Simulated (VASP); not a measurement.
Calculation: HSE06 screened hybrid, VASP's PBE PAW potentials (set 64) (plane waves; VASP).

The input files of a VASP run:

INCAR:
```
AEXX = 0.25
ALGO = Normal
EDIFF = 1E-5
ENCUT = 400
GGA = PE
HFSCREEN = 0.2
ISIF = 0
ISMEAR = 0
ISYM = 0
LASPH = .True.
LCHARG = .False.
LHFCALC = .True.
LMAXMIX = 4
LREAL = Auto
LWAVE = .False.
NELECT = 638.0
NELM = 50
NELMIN = 4
PREC = Normal
PRECFOCK = Fast
SIGMA = 0.05
SYSTEM = AlZn35O36
```

### KPOINTS
```
Automatic
0
gamma
1 1 1
```

### POSCAR
```
AlZn35O36
10.5847750
  0.4659825738  -0.8071056216   0.0000000000
  0.4659825738   0.8071056216   0.0000000000
  0.0000000000   0.0000000000   1.0000000410
Zn O Al
35 36 1
Cartesian
  0.1549691667  -0.0898909048   0.2499509683
  0.1555535700   0.0897348508   0.0007135344
  0.1550424423  -0.0898647076   0.7511381467
  0.1546872619   0.0886015395   0.5011648630
  0.3111644163   0.1790868476   0.2499098966
  0.3107048296   0.3585338521   0.0007106735
  0.3100425314   0.1797702695   0.7501723592
  0.3111657890   0.3599179971   0.5011622709
  0.4659729280   0.4487863920   0.2499744190
  0.4659690308   0.6277518457   0.0003032255
  0.4660172625   0.4487190560   0.7511857895
  0.4658419910   0.6277305065   0.5006831720
  0.3109597230  -0.3589164121   0.2496916719
  0.3108624151  -0.1791921439   0.0008091211
  0.3106412342  -0.3587001504   0.7511161764
  0.3092357920  -0.1793031413   0.5011899062
  0.4658717001  -0.0888714474   0.2499713437
  0.4660358861   0.0896735289   0.0010575994
  0.4659504423  -0.0903151514   0.7500767362
  0.6206042226   0.1789519121   0.2501209067
  0.6212724119   0.3584263609   0.0009775307
  0.6218932970   0.1797230431   0.7500796138
  0.6205524855   0.3596894028   0.5012118517
  0.4659297975  -0.6274054196   0.2496914873
  0.4659859564  -0.4483760026   0.0003801406
  0.4659977322  -0.6277986948   0.7510970443
  0.4659431981  -0.4483963647   0.5017172670
  0.6209650520  -0.3588248676   0.2496743679
  0.6210891392  -0.1791677052   0.0008740186
  0.6213388828  -0.3586372948   0.7510304125
  0.6221726806  -0.1789856359   0.5011305464
  0.7769453121  -0.0899204306   0.2499789310
  0.7763558573   0.0897718577   0.0009314116
  0.7768931888  -0.0898825669   0.7512076908
  0.7769648884   0.0884871296   0.5012777706
  0.1557356204  -0.0893726548   0.4397302507
  0.1563245620   0.0903598630   0.1917129698
  0.1556236099  -0.0895583967   0.9405121545
  0.1560818677   0.0897903992   0.6894919472
  0.3252101447   0.1709404712   0.4461487261
  0.3105208584   0.3575748474   0.1917026760
  0.3116329229   0.1788167330   0.9381344937
  0.3109031490   0.3581166803   0.6894751644
  0.4659252389   0.4477188584   0.4397369781
  0.4659514689   0.6277678257   0.1901542289
  0.4660483196   0.4480458942   0.9405513942
  0.4659601342   0.6277606839   0.6898921780
  0.3103562882  -0.3586398626   0.4403487517
  0.3117684792  -0.1788241400   0.1917711733
  0.3103328435  -0.3585819580   0.9406000671
  0.3111140889  -0.1788186863   0.6894937950
  0.4657132210  -0.0724595598   0.4462289238
  0.4659139549   0.0897549824   0.1907258162
  0.4659729482  -0.0886140164   0.9380530544
  0.4659308540   0.0897682671   0.6717302542
  0.6064456548   0.1708011205   0.4462743511
  0.6213847518   0.3574429935   0.1918892131
  0.6203732649   0.1788286605   0.9380624583
  0.6210888340   0.3580971848   0.6894953658
  0.4657857401  -0.6280230428   0.4403844652
  0.4659747777  -0.4483830874   0.1902614581
  0.4659312966  -0.6280915331   0.9405849946
  0.4659971774  -0.4483798068   0.6905662992
  0.6213420443  -0.3584130609   0.4403531189
  0.6200689296  -0.1787182082   0.1918017755
  0.6215697939  -0.3585089320   0.9405102933
  0.6208056864  -0.1787404387   0.6894493160
  0.7759409693  -0.0894154165   0.4397262238
  0.7754997797   0.0903603379   0.1918612526
  0.7763186532  -0.0895158861   0.9405791791
  0.7759440603   0.0897741831   0.6895691121
  0.4657353709   0.0897485471   0.5007266481
```

POTCAR, in this order: Zn O Al (PBE.64 set). Program: vasp_gam. Read from the step before: WAVECAR.

The run wrote:

**OSZICAR**
```
       N       E                     dE             d eps       ncg     rms          rms(c)
DAV:   1    -0.417830426312E+03   -0.41783E+03   -0.23673E+01   966   0.435E+01    0.114E+01
DAV:   2    -0.417704550417E+03    0.12588E+00   -0.11747E+01   918   0.142E+01    0.654E+00
DAV:   3    -0.417736628841E+03   -0.32078E-01   -0.94385E-01  1005   0.427E+00    0.467E+00
DAV:   4    -0.417741369389E+03   -0.47405E-02   -0.15944E-01   861   0.102E+00    0.293E+00
DAV:   5    -0.417736723909E+03    0.46455E-02   -0.66318E-03  1014   0.433E-01    0.179E+00
DAV:   6    -0.417734769451E+03    0.19545E-02   -0.17597E-03  1131   0.174E-01    0.102E+00
DAV:   7    -0.417734284167E+03    0.48528E-03   -0.10272E-03   888   0.775E-02    0.598E-01
DAV:   8    -0.417734111344E+03    0.17282E-03   -0.14590E-04   816   0.409E-02    0.349E-01
DAV:   9    -0.417734058255E+03    0.53089E-04   -0.84697E-05   861   0.242E-02    0.201E-01
DAV:  10    -0.417734037990E+03    0.20265E-04   -0.10696E-05   528   0.189E-02    0.120E-01
DAV:  11    -0.417734030540E+03    0.74503E-05   -0.17704E-05   537   0.117E-02
   1 F= -.41773403E+03 E0= -.41773403E+03  d E =-.461364E-15
```

File OUTCAR:
```
------------------------ aborting loop because EDIFF is reached ----------------------------------------
  volume of cell :      892.02
      direct lattice vectors                 reciprocal lattice vectors
     4.932320697 -8.543031406  0.000000000     0.101372159 -0.058527234  0.000000000
     4.932320697  8.543031406  0.000000000     0.101372159  0.058527234  0.000000000
     0.000000000  0.000000000 10.584775434     0.000000000  0.000000000  0.094475316
  FREE ENERGIE OF THE ION-ELECTRON SYSTEM (eV)
  ---------------------------------------------------
  free  energy   TOTEN  =      -417.7340305397 eV

  energy  without entropy=     -417.7340305397  energy(sigma->0) =     -417.73403054

  exchange ACFDT corr.  =         0.00000000  see jH, gK, PRB 81, 115126
```
(Selected blocks of OUTCAR.)

OUTCAR:
```
 val. band max:       -0.3071378085   @ k =   0.0000   0.0000   0.0000

 cond. band min:       2.1533907626   @ k =   0.0000   0.0000   0.0000


 Fermi energy:        -0.0228617070

 k-point     1 :       0.0000    0.0000    0.0000
  band No.  band energies     occupation
      1     -19.8490      2.00000
      2     -19.3005      2.00000
      3     -19.2960      2.00000
      4     -19.2921      2.00000
      5     -19.2790      2.00000
      6     -19.0705      2.00000
      7     -18.9894      2.00000
      8     -18.9686      2.00000
      9     -18.9677      2.00000
     10     -18.9373      2.00000
     11     -18.8870      2.00000
     12     -18.8862      2.00000
     13     -18.8618      2.00000
     14     -18.7732      2.00000
     15     -18.7720      2.00000
     16     -18.7660      2.00000
     17     -18.7649      2.00000
     18     -18.7545      2.00000
     19     -18.7445      2.00000
     20     -18.7437      2.00000
     21     -18.7353      2.00000
     22     -18.7116      2.00000
     23     -18.7112      2.00000
     24     -18.7067      2.00000
     25     -18.6656      2.00000
     26     -18.6232      2.00000
     27     -18.6006      2.00000
     28     -18.5943      2.00000
     29     -18.5940      2.00000
     30     -18.5891      2.00000
     31     -18.5641      2.00000
     32     -18.5491      2.00000
     33     -18.5487      2.00000
     34     -18.5252      2.00000
     35     -18.5246      2.00000
     36     -18.5200      2.00000
     37      -7.1559      2.00000
     38      -6.9594      2.00000
     39      -6.8969      2.00000
     40      -6.8965      2.00000
     41      -6.8835      2.00000
     42      -6.8831      2.00000
     43      -6.8541      2.00000
     44      -6.8538      2.00000
     45      -6.8512      2.00000
     46      -6.8445      2.00000
     47      -6.8444      2.00000
     48      -6.8258      2.00000
     49      -6.8222      2.00000
     50      -6.8221      2.00000
     51      -6.8172      2.00000
...
```

The cell is charged, with a uniform compensating background. The supercell is sampled at Γ alone, which is coarse: total energies, pressure and levels can be off, energies of defects by several tenths of an eV.

The cell is a supercell with a defect, built from ZnO (wurtzite): Al_Zn, charge +1. The cell's shape comes from a PBE relaxation. The run is not spin-polarised, so no state with unpaired spins was tried.
